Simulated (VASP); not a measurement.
Calculation: PBE GGA, VASP's PBE PAW potentials (set 64) (plane waves; VASP).

A VASP calculation is set up with these files.

File KPOINTS:
```
Regular mesh
0
G
4 4 4
```

INCAR:
```
SYSTEM = In8As3Sb5
PREC = Accurate
ENCUT = 400
EDIFF = 1E-6
NELM = 100
ALGO = Normal
LREAL = Auto
LASPH = .TRUE.
ISMEAR = 1
SIGMA = 0.1
GGA = PE
LMAXMIX = 4
LWAVE = .FALSE.
LCHARG = .FALSE.
IBRION = 2
ISIF = 3
NSW = 60
EDIFFG = -0.02
```

**POSCAR**
```
In8As3Sb5
1
    0.0000000000     6.4870801457     6.4804524041
    6.4804524041     0.0000000000     6.4804524041
    6.4804524041     6.4870801457     0.0000000000
In Sb As
8 5 3
Direct
  0.0051916507   0.0040927651   0.9866228191
  0.0084357351   0.9907877463   0.5084357351
  0.9923407834   0.5084357351   0.9907877463
  0.0084357351   0.4923407834   0.5084357351
  0.5040927651   0.9866228191   0.0040927651
  0.4866228191   0.0040927651   0.5051916507
  0.5040927651   0.5051916507   0.0040927651
  0.4907877463   0.5084357351   0.4923407834
  0.1244841202   0.1255158798   0.1255158798
  0.1244841202   0.6244841202   0.1255158798
  0.6250000000   0.1250000000   0.1250000000
  0.6255158798   0.1255158798   0.6244841202
  0.6255158798   0.6244841202   0.6244841202
  0.1249188236   0.1250811764   0.6249188236
  0.1250000000   0.6250000000   0.6250000000
  0.6250811764   0.6249188236   0.1250811764
```

POTCAR, in this order: In_d Sb As (PBE.64 set). Program: vasp_std.

Output of the run:

File OUTCAR:
```
 ion  position               nearest neighbor table
   1  0.005  0.004  0.987-  14 2.71  10 2.84   9 2.84  11 2.85
   2  0.008  0.991  0.508-  15 2.74  14 2.75   9 2.87  12 2.87
   3  0.992  0.508  0.991-  15 2.74  16 2.75   9 2.87  10 2.87
   4  0.008  0.492  0.508-  15 2.74  14 2.75  10 2.87  13 2.87
   5  0.504  0.987  0.004-  16 2.71  12 2.84   9 2.84  11 2.85
   6  0.487  0.004  0.505-  14 2.71  13 2.84  12 2.84  11 2.85
   7  0.504  0.505  0.004-  16 2.71  13 2.84  10 2.84  11 2.85
   8  0.491  0.508  0.492-  15 2.74  16 2.75  12 2.87  13 2.87
   9  0.124  0.126  0.126-   5 2.84   1 2.84   2 2.87   3 2.87
  10  0.124  0.624  0.126-   7 2.84   1 2.84   4 2.87   3 2.87
  11  0.625  0.125  0.125-   7 2.85   1 2.85   6 2.85   5 2.85
  12  0.626  0.126  0.624-   5 2.84   6 2.84   2 2.87   8 2.87
  13  0.626  0.624  0.624-   7 2.84   6 2.84   4 2.87   8 2.87
  14  0.125  0.125  0.625-   1 2.71   6 2.71   4 2.75   2 2.75
  15  0.125  0.625  0.625-   2 2.74   3 2.74   8 2.74   4 2.74
  16  0.625  0.625  0.125-   5 2.71   7 2.71   3 2.75   8 2.75
  LATTYP: Found a body centered tetragonal cell.
 ALAT       =     9.1647436802
 C/A-ratio  =     1.4156599185
 Subroutine PRICEL returns:
 Original cell was already a primitive cell.
 Subroutine GETGRP returns: Found  8 space group operations
The static configuration has the point symmetry C_1h.
 The point group associated with its full space group is D_2d.
The dynamic configuration has the point symmetry C_1h.
 Subroutine INISYM returns: Found  8 space group operations
 Subroutine IBZKPT returns following result:
 Found     13 irreducible k-points:

 Following reciprocal coordinates:
            Coordinates               Weight
  0.000000  0.000000  0.000000      1.000000
  0.250000  0.000000  0.000000      8.000000
  0.500000  0.000000  0.000000      4.000000
  0.250000  0.250000  0.000000      4.000000
  0.500000  0.250000 -0.000000     16.000000
 -0.250000  0.250000  0.000000      8.000000
  0.500000  0.500000  0.000000      2.000000
  0.250000  0.000000  0.250000      2.000000
  0.500000  0.000000  0.250000      8.000000
 -0.250000  0.000000  0.250000      4.000000
 -0.250000  0.500000  0.250000      2.000000
  0.500000 -0.250000  0.250000      4.000000
  0.500000  0.000000  0.500000      1.000000
   k-points           NKPTS =     13   k-points in BZ     NKDIM =     13   number of bands    NBANDS=     86
   number of dos      NEDOS =    301   number of ions     NIONS =     16
   total plane-waves  NPLWV = 216000
   dimension x,y,z NGX =    60 NGY =   60 NGZ =   60
   dimension x,y,z NGXF=   120 NGYF=  120 NGZF=  120
   ions per type =               8   5   3
   PREC   = accura    normal or accurate (medium, high low for compatibility)
   ISTART =      0    job   : 0-new  1-cont  2-samecut
   ICHARG =      2    charge: 1-file 2-atom 10-const
   ISPIN  =      1    spin polarized calculation?
   LNONCOLLINEAR =      F non collinear calculations
   LSORBIT =      F    spin-orbit coupling
   INIWAV =      1    electr: 0-lowe 1-rand  2-diag
   ENCUT  =  400.0 eV  29.40 Ry    5.42 a.u.  14.95 14.95 14.95*2*pi/ulx,y,z
   NELM   =    100;   NELMIN=  2; NELMDL= -5     # of ELM steps
   EDIFF  = 0.1E-05   stopping-criterion for ELM
   LREAL  =      T    real-space projection
   NLSPLINE    = F    spline interpolate recip. space projectors
   LMAXMIX     =    4 max onsite mixed and CHGCAR
   VOSKOWN=      0    Vosko Wilk Nusair interpolation
   EDIFFG = -.2E-01   stopping-criterion for IOM
   NSW    =     60    number of steps for IOM
   NBLOCK =      1;   KBLOCK =     60    inner block; outer block
   IBRION =      2    ionic relax: 0-MD 1-quasi-New 2-CG
   NFREE  =      1    steps in history (QN), initial steepest desc. (CG)
   ISIF   =      3    stress and relaxation
   ISYM   =      2    0-nonsym 1-usesym 2-fastsym
   TEIN   =    0.0    initial temperature
   TEBEG  =    0.0;   TEEND  =   0.0 temperature during run
   SMASS  =  -3.00    Nose mass-parameter (am)
...
```

**OSZICAR**
```
       N       E                     dE             d eps       ncg     rms          rms(c)
DAV:   1     0.130661411132E+04    0.13066E+04   -0.52377E+04  2236   0.144E+03
DAV:   2     0.120797418622E+03   -0.11858E+04   -0.11501E+04  2324   0.407E+02
DAV:   3    -0.475155539333E+02   -0.16831E+03   -0.16250E+03  2584   0.181E+02
DAV:   4    -0.582465780889E+02   -0.10731E+02   -0.10571E+02  2592   0.467E+01
DAV:   5    -0.588057263556E+02   -0.55915E+00   -0.55829E+00  3242   0.961E+00    0.117E+01
DAV:   6    -0.576339094786E+02    0.11718E+01   -0.25329E+00  2910   0.108E+01    0.639E+00
DAV:   7    -0.575713132514E+02    0.62596E-01   -0.13801E+00  2898   0.426E+00    0.173E+00
DAV:   8    -0.575674079638E+02    0.39053E-02   -0.19622E-01  2896   0.290E+00    0.823E-01
DAV:   9    -0.575705397794E+02   -0.31318E-02   -0.30030E-02  2666   0.966E-01    0.525E-01
DAV:  10    -0.575733565717E+02   -0.28168E-02   -0.74189E-03  3252   0.363E-01    0.228E-01
DAV:  11    -0.575740518518E+02   -0.69528E-03   -0.13988E-03  2894   0.190E-01    0.661E-02
DAV:  12    -0.575741055640E+02   -0.53712E-04   -0.21756E-04  3044   0.656E-02    0.543E-02
DAV:  13    -0.575741206998E+02   -0.15136E-04   -0.74217E-05  2462   0.333E-02    0.206E-02
DAV:  14    -0.575741268781E+02   -0.61783E-05   -0.10887E-05  2132   0.160E-02    0.145E-02
DAV:  15    -0.575741275878E+02   -0.70975E-06   -0.27167E-06  1724   0.722E-03
   1 F= -.57574128E+02 E0= -.57574394E+02  d E =-.575741E+02
       N       E                     dE             d eps       ncg     rms          rms(c)
DAV:   1    -0.576454293734E+02   -0.71302E-01   -0.19218E+00  2980   0.115E+01    0.170E+00
DAV:   2    -0.575863671998E+02    0.59062E-01   -0.15409E-01  2986   0.365E+00    0.608E-01
DAV:   3    -0.575766450133E+02    0.97222E-02   -0.35901E-02  3144   0.157E+00    0.371E-01
DAV:   4    -0.575767020881E+02   -0.57075E-04   -0.12640E-03  2558   0.156E-01    0.344E-01
DAV:   5    -0.575765786041E+02    0.12348E-03   -0.11796E-04  3182   0.480E-02    0.261E-01
DAV:   6    -0.575764634284E+02    0.11518E-03   -0.33425E-04  2900   0.573E-02    0.100E-01
DAV:   7    -0.575764676648E+02   -0.42364E-05   -0.31324E-05  2752   0.319E-02    0.619E-02
DAV:   8    -0.575764692978E+02   -0.16330E-05   -0.56099E-06  1908   0.994E-03    0.354E-02
DAV:   9    -0.575764721817E+02   -0.28839E-05   -0.18325E-06  1500   0.108E-02    0.769E-03
DAV:  10    -0.575764748826E+02   -0.27009E-05   -0.22959E-06  1500   0.702E-03    0.795E-03
DAV:  11    -0.575764748546E+02    0.28011E-07   -0.34034E-07  1334   0.386E-03
   2 F= -.57576475E+02 E0= -.57576679E+02  d E =-.234727E-02
```

### OUTCAR
```
------------------------ aborting loop because EDIFF is reached ----------------------------------------
  FORCE on cell =-STRESS in cart. coord.  units (eV):
  Direction    XX          YY          ZZ          XY          YZ          ZX
  --------------------------------------------------------------------------------------
  Total        0.2334978      0.2221760      0.2334978      0.0000000      0.0000000      0.0000000
  in kB        0.6916720      0.6581343      0.6916720      0.0000000      0.0000000      0.0000000
  external PRESSURE =       0.6804928 kB  Pullay stress =       0.0000000 kB
  volume of cell :      540.87
      direct lattice vectors                 reciprocal lattice vectors
    -0.000000000  6.470692931  6.464816199    -0.077341719  0.077271477  0.077341719
     6.464816199  0.000000000  6.464816199     0.077341719 -0.077271477  0.077341719
     6.464816199  6.470692931  0.000000000     0.077341719  0.077271477 -0.077341719
 POSITION                                       TOTAL-FORCE (eV/Angst)
 -----------------------------------------------------------------------------------
      6.40536      6.41878      0.05946         0.004531      0.008107     -0.004531
      9.69240      3.34391      6.46000         0.003002     -0.006312      0.003002
      9.69240     12.83282      9.70204         0.003002      0.006312     -0.003002
      6.46964      3.34391      3.23723        -0.003002     -0.006312     -0.003002
      6.40536      3.28726      9.63777         0.004531     -0.008107      0.004531
      3.29186      6.41878      3.17295        -0.004531      0.008107      0.004531
      3.29186      3.28726      6.52427        -0.004531     -0.008107     -0.004531
      6.46964      6.36213      6.46000        -0.003002      0.006312      0.003002
      1.62209      1.61767      1.61620        -0.002413     -0.000000      0.000000
      4.84861      1.61767      4.84273         0.000000     -0.000000      0.002413
      1.61620      4.85302      4.84861         0.000000     -0.000000      0.000000
      4.84861      8.08837      4.85450         0.000000     -0.000000     -0.002413
      8.07514      8.08837      8.08102         0.002413     -0.000000      0.000000
      4.84861      4.85075      1.61620         0.000000     -0.016264      0.000000
      8.08102      4.85302      4.84861         0.000000     -0.000000      0.000000
      4.84861      4.85529      8.08102         0.000000      0.016264      0.000000
 -----------------------------------------------------------------------------------
    total drift:                                0.000000     -0.000001     -0.000000
  FREE ENERGIE OF THE ION-ELECTRON SYSTEM (eV)
  ---------------------------------------------------
  free  energy   TOTEN  =       -57.5764748546 eV

  energy  without entropy=      -57.5770885359  energy(sigma->0) =      -57.57667942

 reached required accuracy - stopping structural energy minimisation
```
(Selected blocks of OUTCAR.)

File CONTCAR:
```
In8As3Sb5
   1.00000000000000
    -0.0000000000000000    6.4706929308933319    6.4648161985133576
     6.4648161985133576    0.0000000000000000    6.4648161985133576
     6.4648161985133576    6.4706929308933319    0.0000000000000000
  In              Sb              As
     8     5     3
Direct
     0.0051857924842588    0.0040111792225602    0.9867918490706136
     0.0083889389072965    0.9908654525824653    0.5083889389072965
     0.9923566695029470    0.5083889389072965    0.9908654525824653
     0.0083889389072965    0.4923566695029470    0.5083889389072965
     0.5040111792225602    0.9867918490706136    0.0040111792225602
     0.4867918490706136    0.0040111792225602    0.5051857924842589
     0.5040111792225602    0.5051857924842589    0.0040111792225602
     0.4908654525824652    0.5083889389072965    0.4923566695029470
     0.1245449575960202    0.1254550424039798    0.1254550424039798
     0.1245449575960202    0.6245449575960202    0.1254550424039798
     0.6250000000000000    0.1250000000000000    0.1250000000000000
     0.6254550424039798    0.1254550424039798    0.6245449575960202
     0.6254550424039798    0.6245449575960202    0.6245449575960202
     0.1248242622944501    0.1251757377055499    0.6248242622944501
     0.1250000000000000    0.6250000000000000    0.6250000000000000
     0.6251757377055499    0.6248242622944501    0.1251757377055499
```
